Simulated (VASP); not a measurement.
Data:

```
ZnSe
1.0
    0.00000     2.81764     2.81764
    2.81764     0.00000     2.81764
    2.81764     2.81764     0.00000
Zn Se
1 1
Direct
  0.25000   0.25000   0.25000
  0.00000   0.00000   0.00000
```

Level of theory: PBEsol GGA, VASP's PBE PAW potentials (set 64) (plane waves; VASP). Settings: 400 eV cut-off, 11×11×11 Γ-centred mesh, Gaussian smearing of 0.010 eV, potentials Zn Se.

The dielectric response may not be converged in the k-mesh; for small gaps it tends to come out too large.

Question: The job: ZnSe (space group F-43m), 2 atoms, PBEsol, DFPT for ε, Born charges and Γ modes, 400 eV, 11×11×11 Γ-centred mesh. Roughly how much core time does it take on a busy server core?

Answer: About 20 core-minutes (one run on a shared machine, a rough figure). It had 56 irreducible k-points, 13 bands, up to 869 plane waves and 148 electronic steps.

The structure comes from a measured ZnSe entry (F-43m) of the Crystallography Open Database, whose conditions weren't checked. It was relaxed first, which changed the volume by -7 %, mostly because the entry's cell is larger than the one usually measured for zinc-blende ZnSe, so this isn't PBEsol's own error.
